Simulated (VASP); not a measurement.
Calculation: PBE GGA with D3 dispersion (Becke-Johnson damping), VASP's PBE PAW potentials (set 64) (plane waves; VASP).

The input files of a VASP run:

File POSCAR:
```
SnS2 monolayer
1.0
  3.7402639205   0.0000000000   0.0000000000
 -1.8701319603   3.2391638735   0.0000000000
  0.0000000000   0.0000000000  18.7754687444
S Sn
2 1
Cart
  1.8701338304   1.0797202114   7.9048613297
 -0.0000018702   2.1594436621  10.8706074147
  0.0000000000   0.0000000000   9.3877343722
```

### INCAR
```
SYSTEM = SnS2 monolayer
PREC = Accurate
ENCUT = 400
EDIFF = 1E-6
NELM = 100
ALGO = Normal
LREAL = .FALSE.
LASPH = .TRUE.
ISMEAR = 0
SIGMA = 0.05
GGA = PE
IVDW = 12
LMAXMIX = 4
LWAVE = .FALSE.
LCHARG = .FALSE.
IBRION = 2
ISIF = 2
NSW = 30
EDIFFG = -0.02
```

KPOINTS:
```
Automatic mesh
0
Gamma
12 12 1
0 0 0
```

POTCAR, in this order: S Sn_d (PBE.64 set). Program: vasp_std.

The run wrote:

File OSZICAR:
```
       N       E                     dE             d eps       ncg     rms          rms(c)
DAV:   1     0.175344967552E+03    0.17534E+03   -0.10404E+04   766   0.106E+03
DAV:   2     0.507949822088E+01   -0.17027E+03   -0.16738E+03   910   0.253E+02
DAV:   3    -0.132170089905E+02   -0.18297E+02   -0.18268E+02   802   0.996E+01
DAV:   4    -0.137144144031E+02   -0.49741E+00   -0.49711E+00   934   0.194E+01
DAV:   5    -0.137264207042E+02   -0.12006E-01   -0.12005E-01   970   0.276E+00    0.782E+00
DAV:   6    -0.132231390015E+02    0.50328E+00   -0.13163E+00   991   0.124E+01    0.579E+00
DAV:   7    -0.132097542175E+02    0.13385E-01   -0.39700E-01   864   0.438E+00    0.989E-01
DAV:   8    -0.132024483030E+02    0.73059E-02   -0.56809E-02   915   0.250E+00    0.601E-01
DAV:   9    -0.132029760403E+02   -0.52774E-03   -0.34958E-03   833   0.449E-01    0.129E-01
DAV:  10    -0.132030247244E+02   -0.48684E-04   -0.44450E-04  1011   0.214E-01    0.828E-02
DAV:  11    -0.132031126504E+02   -0.87926E-04   -0.12484E-04   784   0.755E-02    0.191E-02
DAV:  12    -0.132031257486E+02   -0.13098E-04   -0.52600E-06   947   0.211E-02    0.201E-02
DAV:  13    -0.132031600086E+02   -0.34260E-04   -0.90479E-06   769   0.203E-02    0.772E-03
DAV:  14    -0.132031644640E+02   -0.44553E-05   -0.62415E-07   767   0.618E-03    0.393E-03
DAV:  15    -0.132031941697E+02   -0.29706E-04   -0.41416E-06   671   0.106E-02    0.963E-03
DAV:  16    -0.132031988078E+02   -0.46380E-05   -0.10331E-06   732   0.491E-03    0.565E-03
DAV:  17    -0.132032015835E+02   -0.27757E-05   -0.36310E-07   724   0.390E-03    0.263E-03
DAV:  18    -0.132032035810E+02   -0.19975E-05   -0.40708E-08   651   0.136E-03    0.171E-03
DAV:  19    -0.132032058420E+02   -0.22610E-05   -0.39277E-08   676   0.101E-03    0.724E-04
DAV:  20    -0.132032072010E+02   -0.13590E-05   -0.19973E-08   560   0.647E-04    0.864E-04
DAV:  21    -0.132032081639E+02   -0.96295E-06   -0.20158E-08   617   0.572E-04
   1 F= -.13870096E+02 E0= -.13870096E+02  d E =-.138701E+02
       N       E                     dE             d eps       ncg     rms          rms(c)
DAV:   1    -0.132046747698E+02   -0.14676E-02   -0.31895E-01   647   0.253E+00    0.239E-01
DAV:   2    -0.132061680783E+02   -0.14933E-02   -0.17280E-02   873   0.730E-01    0.746E-02
DAV:   3    -0.132061089122E+02    0.59166E-04   -0.24502E-04   844   0.113E-01    0.572E-02
DAV:   4    -0.132061000609E+02    0.88513E-05   -0.98051E-05   886   0.544E-02    0.269E-02
DAV:   5    -0.132061030738E+02   -0.30129E-05   -0.12670E-05   938   0.227E-02    0.135E-02
DAV:   6    -0.132061030722E+02    0.16194E-08   -0.56606E-07   556   0.774E-03
   2 F= -.13874713E+02 E0= -.13874713E+02  d E =-.461646E-02
       N       E                     dE             d eps       ncg     rms          rms(c)
DAV:   1    -0.132045236819E+02    0.15794E-02   -0.34948E-01   647   0.265E+00    0.249E-01
DAV:   2    -0.132061736103E+02   -0.16499E-02   -0.19050E-02   888   0.769E-01    0.799E-02
DAV:   3    -0.132061064100E+02    0.67200E-04   -0.27458E-04   833   0.117E-01    0.621E-02
DAV:   4    -0.132060964757E+02    0.99342E-05   -0.10932E-04   894   0.572E-02    0.292E-02
DAV:   5    -0.132060996488E+02   -0.31731E-05   -0.14279E-05   919   0.240E-02    0.143E-02
DAV:   6    -0.132060995688E+02    0.79983E-07   -0.64485E-07   544   0.825E-03
   3 F= -.13876498E+02 E0= -.13876498E+02  d E =-.640135E-02
```

File OUTCAR:
```
------------------------ aborting loop because EDIFF is reached ----------------------------------------
 Edisp (eV)   -0.67040
  FORCE on cell =-STRESS in cart. coord.  units (eV):
  Direction    XX          YY          ZZ          XY          YZ          ZX
  --------------------------------------------------------------------------------------
  Total      -1.35096    -1.35096    -0.06751     0.00000     0.00000     0.00000
  in kB      -9.51541    -9.51541    -0.47548     0.00000     0.00000     0.00000
  external pressure =       -6.50 kB  Pullay stress =        0.00 kB
  volume of cell :      227.47
      direct lattice vectors                 reciprocal lattice vectors
     3.740263920  0.000000000  0.000000000     0.267360812  0.154360823  0.000000000
    -1.870131960  3.239163873  0.000000000     0.000000000  0.308721645  0.000000000
     0.000000000  0.000000000 18.775468744     0.000000000  0.000000000  0.053260987
 POSITION                                       TOTAL-FORCE (eV/Angst)
 -----------------------------------------------------------------------------------
      1.87013      1.07972      7.92947         0.000000      0.000000      0.007900
     -0.00000      2.15944     10.84599        -0.000000      0.000000     -0.007900
      0.00000      0.00000      9.38773        -0.000000      0.000000      0.000000
 -----------------------------------------------------------------------------------
    total drift:                                0.000000      0.000000      0.000000
  FREE ENERGIE OF THE ION-ELECTRON SYSTEM (eV)
  ---------------------------------------------------
  free  energy   TOTEN  =       -13.8764976396 eV

  energy  without entropy=      -13.8764976396  energy(sigma->0) =      -13.87649764

 reached required accuracy - stopping structural energy minimisation
```
(Selected blocks of OUTCAR.)

### CONTCAR
```
SnS2 monolayer
   1.00000000000000
     3.7402639204999999    0.0000000000000000    0.0000000000000000
    -1.8701319603000000    3.2391638734999999    0.0000000000000000
     0.0000000000000000    0.0000000000000000   18.7754687444000012
  S               Sn
     2     1
Direct
     0.6666669999999968    0.3333330000000032    0.4223316545020813
     0.3333330000000032    0.6666669999999968    0.5776683454979188
     0.0000000000000000    0.0000000000000000    0.5000000000000000
```

### OUTCAR
```
 val. band max:       -3.5038613043   @ k =   0.1667   0.0000   0.0000

 cond. band min:      -1.8929416971   @ k =   0.5000   0.0000   0.0000


 Fermi energy:        -3.2235910861

 k-point     1 :       0.0000    0.0000    0.0000
  band No.  band energies     occupation
      1     -24.1855      2.00000
      2     -24.1855      2.00000
      3     -24.1591      2.00000
      4     -24.1344      2.00000
      5     -24.1344      2.00000
      6     -16.6126      2.00000
      7     -14.9175      2.00000
      8      -8.1583      2.00000
      9      -4.0840      2.00000
     10      -3.9957      2.00000
     11      -3.9956      2.00000
     12      -3.6301      2.00000
     13      -3.6301      2.00000
     14      -1.2728      0.00000
     15       0.2183      0.00000
     16       1.8473      0.00000
     17       1.8473      0.00000

 k-point     2 :       0.0833    0.0000    0.0000
  band No.  band energies     occupation
      1     -24.1891      2.00000
      2     -24.1825      2.00000
      3     -24.1566      2.00000
      4     -24.1362      2.00000
      5     -24.1338      2.00000
      6     -16.5414      2.00000
      7     -14.8686      2.00000
      8      -8.1912      2.00000
      9      -4.5463      2.00000
     10      -4.2230      2.00000
     11      -4.0575      2.00000
     12      -3.8797      2.00000
     13      -3.5457      2.00000
     14      -0.9751      0.00000
     15       0.5988      0.00000
     16       1.7385      0.00000
     17       2.0144      0.00000

 k-point     3 :       0.1667    0.0000    0.0000
  band No.  band energies     occupation
      1     -24.2001      2.00000
      2     -24.1753      2.00000
      3     -24.1506      2.00000
      4     -24.1396      2.00000
      5     -24.1313      2.00000
      6     -16.3320      2.00000
      7     -14.7343      2.00000
      8      -8.3406      2.00000
      9      -5.5036      2.00000
     10      -4.6310      2.00000
     11      -4.4839      2.00000
...
```

The cell holds a wide vacuum, so values per volume refer to the whole cell. Unless said otherwise, spin-orbit coupling is left out, though it shifts the bands of the heavy elements here.

The cell is a sheet with vacuum, built from a generated structure.
